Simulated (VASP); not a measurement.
Level of theory: PBEsol GGA, VASP's PBE PAW potentials (set 64) (plane waves; VASP).

Gaps are without spin-orbit coupling. CrAgS2 was run in ferromagnetic order, though the real material is antiferromagnetic at low temperature.

Problem. Order these relaxed crystals by band gap, smallest first: SnSe2, P-3m1 (164); Cs2AgBiBr6, Fm-3m (225); CrAgS2, R3m (160); HgF, I4/mmm (139).

Solution. CrAgS2, R3m (160) (0.49 eV), SnSe2, P-3m1 (164) (0.59 eV), Cs2AgBiBr6, Fm-3m (225) (1.10 eV), HgF, I4/mmm (139) (1.44 eV)
